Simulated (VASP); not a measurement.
Method: PBE GGA, VASP's PBE PAW potentials (set 64) (plane waves; VASP).

A VASP calculation is set up with these files.

File KPOINTS:
```
kpoints
0
gamma
  7 7 9
0 0 0
```

**POSCAR**
```
PbO2
1.0
  4.6824399957   0.0000000000   0.0000000000
  0.0000000000   4.6824399957   0.0000000000
  0.0000000000   0.0000000000   3.4102701398
Pb O
2 4
direct
  0.0000000000   0.0000000000   0.0000000000
  0.5000000000   0.5000000000   0.5000000000
  0.3079121682   0.3079121682   0.0000000000
  0.8079121682   0.1920878318   0.5000000000
  0.1920878318   0.8079121682   0.5000000000
  0.6920878318   0.6920878318   0.0000000000
```

INCAR:
```
SYSTEM=PbO2
PREC=Accurate; ENCUT=620; LREAL=.False.
LASPH=.True.
EDIFF=1E-6; NELM=100; ALGO=Normal
LMAXMIX=4
ISMEAR=1; SIGMA=0.1
GGA=PE
IBRION=2; NSW=40; ISIF=3
EDIFFG=-0.02; PSTRESS=300
LWAVE=.False.; LCHARG=.False.
```

POTCAR, in this order: Pb_d O (PBE.64 set). Program: vasp_std.

Output of the run:

OSZICAR:
```
       N       E                     dE             d eps       ncg     rms          rms(c)
DAV:   1     0.755947930822E+03    0.75595E+03   -0.29553E+04  3100   0.240E+03
DAV:   2     0.688917478405E+02   -0.68706E+03   -0.66175E+03  3394   0.618E+02
DAV:   3    -0.325465645670E+02   -0.10144E+03   -0.99767E+02  3952   0.250E+02
DAV:   4    -0.368113917311E+02   -0.42648E+01   -0.42510E+01  3772   0.545E+01
DAV:   5    -0.369763743228E+02   -0.16498E+00   -0.16494E+00  4136   0.102E+01    0.147E+01
DAV:   6    -0.306800442024E+02    0.62963E+01   -0.25255E+01  4791   0.635E+01    0.413E+00
DAV:   7    -0.307752996538E+02   -0.95255E-01   -0.19350E+00  3359   0.101E+01    0.274E+00
DAV:   8    -0.307700842725E+02    0.52154E-02   -0.42043E-01  4843   0.856E+00    0.112E+00
DAV:   9    -0.307414096631E+02    0.28675E-01   -0.11261E-01  5006   0.502E+00    0.143E-01
DAV:  10    -0.307424701984E+02   -0.10605E-02   -0.96846E-03  4545   0.844E-01    0.108E-01
DAV:  11    -0.307424916406E+02   -0.21442E-04   -0.66509E-04  4802   0.326E-01    0.196E-02
DAV:  12    -0.307424910496E+02    0.59100E-06   -0.36118E-05  4747   0.735E-02    0.105E-02
DAV:  13    -0.307424890916E+02    0.19580E-05   -0.12111E-05  4291   0.513E-02    0.132E-03
DAV:  14    -0.307424892350E+02   -0.14336E-06   -0.18645E-06  2562   0.153E-02
   1 F= -.16741978E+02 E0= -.16742123E+02  d E =-.167420E+02
```

**OUTCAR**
```
------------------------ aborting loop because EDIFF is reached ----------------------------------------
  FORCE on cell =-STRESS in cart. coord.  units (eV):
  Direction    XX          YY          ZZ          XY          YZ          ZX
  --------------------------------------------------------------------------------------
  Total       13.9733778     13.9733778     13.9938036      0.0000000      0.0000000      0.0000000
  in kB      299.4185904    299.4185904    299.8562691      0.0000000      0.0000000      0.0000000
  external PRESSURE =      -0.4355167 kB  Pullay stress =     300.0000000 kB
  volume of cell :       74.77
      direct lattice vectors                 reciprocal lattice vectors
     4.682439996  0.000000000  0.000000000     0.213563869  0.000000000  0.000000000
     0.000000000  4.682439996  0.000000000     0.000000000  0.213563869  0.000000000
     0.000000000  0.000000000  3.410270140     0.000000000  0.000000000  0.293231902
 POSITION                                       TOTAL-FORCE (eV/Angst)
 -----------------------------------------------------------------------------------
      0.00000      0.00000      0.00000         0.000000      0.000000     -0.000000
      2.34122      2.34122      1.70514         0.000000      0.000000     -0.000000
      1.44178      1.44178      0.00000        -0.007124     -0.007124      0.000000
      3.78300      0.89944      1.70514        -0.007124      0.007124     -0.000000
      0.89944      3.78300      1.70514         0.007124     -0.007124     -0.000000
      3.24066      3.24066      0.00000         0.007124      0.007124     -0.000000
 -----------------------------------------------------------------------------------
    total drift:                                0.000000      0.000000      0.000000
  FREE ENERGIE OF THE ION-ELECTRON SYSTEM (eV)
  ---------------------------------------------------
  free  energy   TOTEN  =       -30.7424892350 eV

  energy  without entropy=      -30.7429246917  energy(sigma->0) =      -30.74263439
  enthalpy is  TOTEN    =       -16.7419779452 eV   P V=       14.0005112898

 reached required accuracy - stopping structural energy minimisation
```
(Selected blocks of OUTCAR.)

The compound is PbO2 in the rutile structure. It was relaxed first under an external pressure of 30 GPa, with symmetry holding it in the rutile structure; real PbO2 takes other, denser phases at such pressures.
